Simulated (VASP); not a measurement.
**LuTi: structure and properties in VASP**

Aim: relax LuTi, then compute properties on the relaxed cell. The steps: rough relaxation of the start cell, relaxing cell and atoms (r2SCAN-L), second relaxation, single point with fields (r2SCAN-L), band structure (r2SCAN-L), total and projected DOS (r2SCAN-L), independent-particle dielectric function (r2SCAN-L) and self-consistent run (r2SCAN-L), changed input. The cell is invented: it takes the structure of a Materials Project entry for TiAl (space group 221 there), with some of its atoms replaced by other elements, volume scaled by an estimate. It may not be a known or stable phase.

Calculated with VASP 6.6.1; r2SCAN-L, 4f electrons in the core; plane waves and PAW (Lu_3, Ti_sv); invented cell.

## 1. Starting point

Before any relaxation, the start is as follows. It takes space group Pm-3m (No. 221, cubic). The conventional cell has a = 3.540 Å, b = 3.540 Å, c = 3.540 Å, α = 90.00°, β = 90.00°, γ = 90.00°. Lu has 8 Ti at 3.07 Å nearest. Ti has 8 Lu at 3.07 Å nearest. It derives from TiAl. it takes the structure of a Materials Project entry for TiAl (space group 221 there), with some of its atoms replaced by other elements, volume scaled by an estimate. Farther neighbours are not listed.

Coordinates:

```xyz
2
Lattice="3.5399 0.0000 0.0000 0.0000 3.5399 0.0000 0.0000 0.0000 3.5399" Properties=species:S:1:pos:R:3 pbc="T T T"
Lu    1.7699    1.7699    1.7699
Ti    0.0000    0.0000    0.0000
```

## 2. Rough relaxation of the start cell

The start is only an estimate, so a cheap relaxation brings it near a minimum before any careful run.

The input, INCAR:

```
SYSTEM = LuTi
PREC = Normal
ENCUT = 400
EDIFF = 1E-05
NELM = 60
ISMEAR = 1
SIGMA = 0.2
LREAL = .FALSE.
ALGO = Normal
METAGGA = R2SCANL
LASPH = .TRUE.
NBANDS = 16
LORBIT = 11
LWAVE = .FALSE.
LCHARG = .FALSE.
IBRION = 2
NSW = 40
ISIF = 3
EDIFFG = -0.04
```

The input, POSCAR:

```
LuTi
1.0
    3.5398850000      0.0000000000      0.0000000000
    0.0000000000      3.5398850000      0.0000000000
    0.0000000000      0.0000000000      3.5398850000
Lu Ti
1 1
Direct
    0.5000000000      0.5000000000      0.5000000000
    0.0000000000      0.0000000000      0.0000000000
```

The input, KPOINTS:

```
Automatic mesh
0
Gamma
5 5 5
0 0 0
```

PAW data sets: Lu_3 and Ti_sv (PBE family, release 64).

On the command line:

```
$ mpirun -np 1 vasp_std
```

What it wrote:

```text
[banner, memory and clock lines left out]
running    1 mpi-ranks, on    1 nodes
 distrk:  each k-point on    1 cores,    1 groups
 distr:  one band on    1 cores,    1 groups

 POSCAR found type information on POSCAR LuTi
 POSCAR found :  2 types and       2 ions
|                                                                             |
|               ----> ADVICE to this user running VASP <----                  |
|                                                                             |
|     You enforced a specific xc type in the INCAR file but a different       |
|     [... a line on the potential file left out ...]
|     I HOPE YOU KNOW WHAT YOU ARE DOING!                                     |
|                                                                             |

 LDA part: xc-table for (None), standard interpolation
 POSCAR, INCAR and KPOINTS ok, starting setup
 FFT: planning ... GRIDC
 FFT: planning ... GRID_SOFT
 FFT: planning ... GRID
 WAVECAR not read
 entering main loop
       N       E                     dE             d eps       ncg     rms          rms(c)
DAV:   1    -0.221007794024E+02   -0.22101E+02   -0.91569E+03   480   0.131E+03
DAV:   2    -0.135070484986E+03   -0.11297E+03   -0.11197E+03   544   0.602E+02
DAV:   3    -0.140803698059E+03   -0.57332E+01   -0.57058E+01   584   0.791E+01
DAV:   4    -0.141025896127E+03   -0.22220E+00   -0.22206E+00   384   0.111E+01
DAV:   5    -0.141048034804E+03   -0.22139E-01   -0.22133E-01   544   0.342E+00    0.307E+01
DAV:   6    -0.140401524857E+03    0.64651E+00   -0.39549E+01   552   0.396E+01    0.985E+00
DAV:   7    -0.139551665571E+03    0.84986E+00   -0.19776E+01   584   0.277E+01    0.118E+01
DAV:   8    -0.139392063325E+03    0.15960E+00   -0.33508E+00   520   0.113E+01    0.158E+00
DAV:   9    -0.139369157228E+03    0.22906E-01   -0.35389E-01   584   0.456E+00    0.316E-01
DAV:  10    -0.139370266832E+03   -0.11096E-02   -0.30390E-03   392   0.574E-01    0.254E-01
DAV:  11    -0.139372062289E+03   -0.17955E-02   -0.12060E-02   448   0.116E+00    0.225E-01
DAV:  12    -0.139371968254E+03    0.94035E-04   -0.11511E-03   456   0.364E-01    0.355E-02
DAV:  13    -0.139372019056E+03   -0.50802E-04   -0.10950E-04   528   0.126E-01    0.179E-02
DAV:  14    -0.139372046415E+03   -0.27359E-04   -0.12726E-04   456   0.112E-01    0.748E-03
DAV:  15    -0.139372043581E+03    0.28342E-05   -0.29687E-06   184   0.283E-02
   1 F= -.13937204E+03 E0= -.13936809E+03  d E =-.139372E+03
 curvature:   0.00 expect dE= 0.000E+00 dE for cont linesearch  0.000E+00
 trial: gam= 0.00000 g(F)=  0.000E+00 g(S)=  0.390E-02 ort = 0.000E+00 (trialstep = 0.100E+01)
 search vector abs. value=  0.390E-02
 bond charge predicted
       N       E                     dE             d eps       ncg     rms          rms(c)
DAV:   1    -0.139463518289E+03   -0.91472E-01   -0.17278E+00   448   0.210E+01    0.310E+00
DAV:   2    -0.139490093520E+03   -0.26575E-01   -0.28648E+00   568   0.104E+01    0.333E+00
DAV:   3    -0.139373922507E+03    0.11617E+00   -0.84491E-01   520   0.584E+00    0.351E-01
DAV:   4    -0.139372478751E+03    0.14438E-02   -0.16763E-02   592   0.145E+00    0.100E-01
DAV:   5    -0.139373294194E+03   -0.81544E-03   -0.50402E-03   464   0.419E-01    0.191E-01
DAV:   6    -0.139373478221E+03   -0.18403E-03   -0.21046E-03   640   0.385E-01    0.703E-02
DAV:   7    -0.139373476296E+03    0.19248E-05   -0.12559E-04   544   0.884E-02    0.324E-02
DAV:   8    -0.139373466857E+03    0.94389E-05   -0.25933E-05   256   0.686E-02
   2 F= -.13937347E+03 E0= -.13936835E+03  d E =-.142328E-02
 trial-energy change:   -0.001423  1 .order   -0.001421   -0.003904    0.001061
 step:   0.7862(harm=  0.7862)  dis= 0.00000  next Energy=  -139.373578 (dE=-0.153E-02)
 reached required accuracy - stopping structural energy minimisation
```

Wall time 58 s (1 MPI rank of Intel Xeon Platinum 8375C at 2.90GHz (Ice Lake), shared host); peak memory 0.12 GiB.

The logs omit lines about the potential files and the build; timing stands in the text.

From OUTCAR (step 2):

```text
ion  position               nearest neighbor table
   1  0.500  0.500  0.500-   2 3.07   2 3.07   2 3.07   2 3.07   2 3.07   2 3.07   2 3.07   2 3.07

  LATTYP: Found a simple cubic cell.
 ALAT       =     3.5398850000

 Subroutine GETGRP returns: Found 48 space group operations
 (whereof 48 operations were pure point group operations)

The static configuration has the point symmetry O_h .

 Found     10 irreducible k-points:

   k-points           NKPTS =     10   k-points in BZ     NKDIM =     10   number of bands    NBANDS=     16

   dimension x,y,z NGX =    18 NGY =   18 NGZ =   18
   dimension x,y,z NGXF=    36 NGYF=   36 NGZF=   36

   ENCUT  =  400.0 eV  29.40 Ry    5.42 a.u.   5.77  5.77  5.77*2*pi/ulx,y,z

   NELECT =      21.0000    total number of electrons

 k-points in reciprocal lattice and weights: Automatic mesh
   0.00000000  0.00000000  0.00000000       0.008
   0.20000000  0.00000000  0.00000000       0.048
   0.40000000  0.00000000  0.00000000       0.048
   0.20000000  0.20000000  0.00000000       0.096
   0.40000000  0.20000000  0.00000000       0.192
   0.40000000  0.40000000  0.00000000       0.096
   0.20000000  0.20000000  0.20000000       0.064
   0.40000000  0.20000000  0.20000000       0.192
   0.40000000  0.40000000  0.20000000       0.192
   0.40000000  0.40000000  0.40000000       0.064

 average (electrostatic) potential at core
       1 -30.2425       2 -76.2815

 E-fermi :   4.9427

 k-point     1 :       0.0000    0.0000    0.0000
  band No.  band energies     occupation
    ...
      6     -21.4689      2.00000
      7     -21.4689      2.00000
      8      -1.1211      2.00000
      9       3.1492      2.00000
     10       3.1492      2.00000
     11       6.0734     -0.00000
     12       6.0734     -0.00000
     13       6.0734     -0.00000
     14       8.3786     -0.00000
     15       8.3786     -0.00000
    ...

 k-point     2 :       0.2000    0.0000    0.0000
  band No.  band energies     occupation
    ...
      6     -21.4657      2.00000
      7     -21.4657      2.00000
      8      -0.4914      2.00000
      9       3.3649      2.00000
     10       3.4943      2.00000
     11       5.9749     -0.00000
     12       5.9749     -0.00000
     13       6.2191     -0.00000
     14       7.7502     -0.00000
     15       8.2868     -0.00000
    ...

 k-point     3 :       0.4000    0.0000    0.0000
  band No.  band energies     occupation
    ...
      6     -21.4605      2.00000
      7     -21.4605      2.00000
      8       1.1091      2.00000
      9       3.0021      2.00000
     10       4.3972      2.00079
     11       5.8614     -0.00000
     12       5.8614     -0.00000
     13       6.4008     -0.00000
     14       6.4882     -0.00000
     15       7.4809     -0.00000
    ...

  Total       -0.0631509     -0.0631509     -0.0631509      0.0000000      0.0000000     -0.0000000
  in kB       -2.2430717     -2.2430717     -2.2430717      0.0000000      0.0000000     -0.0000000
  external PRESSURE =      -2.2430717 kB  Pullay stress =       0.0000000 kB

  energy-cutoff  :      400.00
  volume of cell :       45.11
      direct lattice vectors                 reciprocal lattice vectors
     3.559718679 -0.000000000 -0.000000000     0.280921076 -0.000000000 -0.000000000
     0.000000000  3.559718679 -0.000000000     0.000000000  0.280921076 -0.000000000
     0.000000000  0.000000000  3.559718679     0.000000000  0.000000000  0.280921076

 POSITION                                       TOTAL-FORCE (eV/Angst)
 -----------------------------------------------------------------------------------
      1.77986      1.77986      1.77986         0.000000      0.000000      0.000000
      0.00000      0.00000      0.00000        -0.000000     -0.000000      0.000000
 -----------------------------------------------------------------------------------
    total drift:                                0.000000     -0.000000      0.000000

  FREE ENERGIE OF THE ION-ELECTRON SYSTEM (eV)
  ---------------------------------------------------
  free  energy   TOTEN  =      -139.3734668569 eV

  energy  without entropy=     -139.3581121582  energy(sigma->0) =     -139.36834862

 reached required accuracy - stopping structural energy minimisation

 total charge
# of ion       s       p       d       tot
------------------------------------------
    1        0.496   6.505   1.040   8.041
    2        2.210   6.081   1.825  10.116
--------------------------------------------------
tot          2.706  12.585   2.865  18.157

[... 3 further parts left out ...]
```

CONTCAR:

```
LuTi
   1.00000000000000
     3.5597186790789976   -0.0000000000000000   -0.0000000000000000
     0.0000000000000000    3.5597186790789976   -0.0000000000000000
     0.0000000000000000    0.0000000000000000    3.5597186790789976
  Lu              Ti
     1     1
Direct
     0.5000000000000000    0.5000000000000000    0.5000000000000000
     0.0000000000000000    0.0000000000000000    0.0000000000000000
```

The data set Lu_3 holds the 4f electrons frozen in the core, so no f bands or f moments appear. This run has no spin polarisation. Its electron count is odd, so without a moment it is a metal by construction. The k-mesh is coarse for a metal. This relaxation is a rough one on cheap settings, only to bring the start near its minimum. The PAW data sets were made with PBE, which is usual practice but a small mismatch for other functionals. The run keeps the 48 symmetry operations of its start, so it cannot find a distortion of lower symmetry.

The steps of the relaxation:

```
step  energy less that of the first step (eV)  largest force (eV/Å)  pressure (GPa)  volume (Å³)
   1                                   0.0000                0.0000            0.84        44.36
   2                                  -0.0014                0.0000           -0.22        45.11
```

```
conventional cell, symmetrised  before  after  change
                         a (Å)   3.540  3.560  +0.6 %
                         b (Å)   3.540  3.560  +0.6 %
                         c (Å)   3.540  3.560  +0.6 %
              volume (Å³/atom)   22.18  22.55  +1.7 %
```

Final coordinates:

```xyz
2
Lattice="3.5597 0.0000 0.0000 0.0000 3.5597 0.0000 0.0000 0.0000 3.5597" Properties=species:S:1:pos:R:3 pbc="T T T"
Lu    1.7799    1.7799    1.7799
Ti    0.0000    0.0000    0.0000
```

Numbers from this step:

```yaml
electrons: 21
bands: 16
irreducible_k_points: 10
symmetry_operations: 48
free_energy_toten: -139.3735 eV
energy_at_zero_smearing: -139.3683 eV
fermi_energy: 4.943 eV
pressure: -0.2243 GPa
metallic: yes
scf_cycles_over_all_ionic_steps: 23
```

It ends with forces that vanish by symmetry and a pressure of -0.22 GPa.

[end of part 1 of 4]

[Lines on the potential files, build, host, timing and source positions are cut from VASP's logs without a mark.]

[Logs are printed without paths, hosts, clocks, repeated set-up lines and the standing remarks that a program may print on its own settings, such as how far it seeks lower states.]

[Hosts, paths, dates, database ids (printed as entryN), source tags and the programs' standing remarks are cut or masked in the printed files.]

[A measured line is paired with the nearest computed mode of its activity, which favours agreement.]

[In band tables of VASP the shares of atoms and orbitals are scaled to a sum of 1 inside the atoms' spheres.]
